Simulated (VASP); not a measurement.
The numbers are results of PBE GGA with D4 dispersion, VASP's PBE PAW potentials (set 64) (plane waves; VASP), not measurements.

VASP ran on this input.

POSCAR:
```
MoS2
1
    1.5763345934    -2.7302913315     0.0000000000
    1.5763345934     2.7302913315     0.0000000000
    0.0000000000     0.0000000000    12.1790950534
Mo S
2 4
Direct
  0.3333330000   0.6666670000   0.2500000000
  0.6666670000   0.3333330000   0.7500000000
  0.3333330000   0.6666670000   0.8783482327
  0.6666670000   0.3333330000   0.3783482327
  0.6666670000   0.3333330000   0.1216517673
  0.3333330000   0.6666670000   0.6216517673
```

### INCAR
```
SYSTEM=MoS2
PREC=Accurate; ENCUT=520; LREAL=.FALSE.
LASPH=.TRUE.; ICHARG=11
EDIFF=1E-7; NELM=100; ALGO=Normal
LMAXMIX=4
ISMEAR=0; SIGMA=0.05
GGA=PE; IVDW=13
LWAVE=.FALSE.; LCHARG=.FALSE.; LORBIT=11
```

### KPOINTS
```
k-points along high-symmetry lines
10
Line-mode
Reciprocal
  0.000000   0.000000   0.000000 ! GAMMA
  0.000000   0.500000   0.000000 ! M

  0.000000   0.500000   0.000000 ! M
 -0.333333   0.666667   0.000000 ! K

 -0.333333   0.666667   0.000000 ! K
  0.000000   0.000000   0.000000 ! GAMMA

  0.000000   0.000000   0.000000 ! GAMMA
  0.000000   0.000000   0.500000 ! A

  0.000000   0.000000   0.500000 ! A
  0.000000   0.500000   0.500000 ! L

  0.000000   0.500000   0.500000 ! L
 -0.333333   0.666667   0.500000 ! H

 -0.333333   0.666667   0.500000 ! H
  0.000000   0.000000   0.500000 ! A

  0.000000   0.500000   0.500000 ! L
  0.000000   0.500000   0.000000 ! M

 -0.333333   0.666667   0.500000 ! H
 -0.333333   0.666667   0.000000 ! K
```

POTCAR, in this order: Mo_sv S (PBE.64 set). Program: vasp_std. Read from the step before: CHGCAR.

Output

### OSZICAR
```
       N       E                     dE             d eps       ncg     rms          rms(c)
DAV:   1     0.453650682339E+03    0.45365E+03   -0.30079E+04  6252   0.159E+03
DAV:   2    -0.176420295301E+02   -0.47129E+03   -0.46056E+03  6838   0.402E+02
DAV:   3    -0.418397371615E+02   -0.24198E+02   -0.23876E+02  7248   0.780E+01
DAV:   4    -0.424387835467E+02   -0.59905E+00   -0.59750E+00  6934   0.118E+01
DAV:   5    -0.424575593451E+02   -0.18776E-01   -0.18769E-01  7497   0.183E+00
DAV:   6    -0.424581104436E+02   -0.55110E-03   -0.55095E-03  7028   0.255E-01
DAV:   7    -0.424581304853E+02   -0.20042E-04   -0.20039E-04  7587   0.405E-02
DAV:   8    -0.424581312035E+02   -0.71819E-06   -0.71811E-06  6825   0.646E-03
DAV:   9    -0.424581312277E+02   -0.24183E-07   -0.24131E-07  4937   0.116E-03
   1 F= -.45058340E+02 E0= -.45058340E+02  d E =-.133344E-31
```

**OUTCAR**
```
 val. band max:        7.8012841130   @ k =   0.0000   0.0000   0.0000

 cond. band min:       8.6381224613   @ k =  -0.1852   0.3704   0.0000



 k-point     1 :       0.0000    0.0000    0.0000
  band No.  band energies     occupation
      1     -53.7195      2.00000
      2     -53.7195      2.00000
      3     -27.8817      2.00000
      4     -27.8816      2.00000
      5     -27.6442      2.00000
      6     -27.6442      2.00000
      7     -27.6442      2.00000
      8     -27.6442      2.00000
      9      -7.2647      2.00000
     10      -6.9502      2.00000
     11      -6.0559      2.00000
     12      -5.5428      2.00000
     13       0.7875      2.00000
     14       1.9165      2.00000
     15       4.1864      2.00000
     16       4.4949      2.00000
     17       4.4949      2.00000
     18       4.5101      2.00000
     19       4.5101      2.00000
     20       5.6030      2.00000
     21       5.6031      2.00000
     22       5.6574      2.00000
     23       5.6575      2.00000
     24       6.5742      2.00000
     25       6.6520      2.00000
     26       7.8013      2.00000
     27       9.9141      0.00000
     28       9.9376      0.00000
     29       9.9452      0.00000
     30       9.9525      0.00000
     31      10.0702      0.00000

 k-point     2 :       0.0000    0.0556    0.0000
  band No.  band energies     occupation
      1     -53.7183      2.00000
      2     -53.7182      2.00000
      3     -27.8792      2.00000
      4     -27.8791      2.00000
      5     -27.6569      2.00000
      6     -27.6569      2.00000
      7     -27.6471      2.00000
      8     -27.6471      2.00000
      9      -7.2166      2.00000
     10      -6.9028      2.00000
     11      -6.0326      2.00000
     12      -5.5261      2.00000
     13       0.8431      2.00000
     14       1.9709      2.00000
     15       4.0895      2.00000
     16       4.3836      2.00000
     17       4.4030      2.00000
     18       4.5432      2.00000
...
```

The density is held fixed in this step, so its total energy and stress have no physical meaning.

The compound is MoS2 in the 2H layered structure. It was relaxed first.
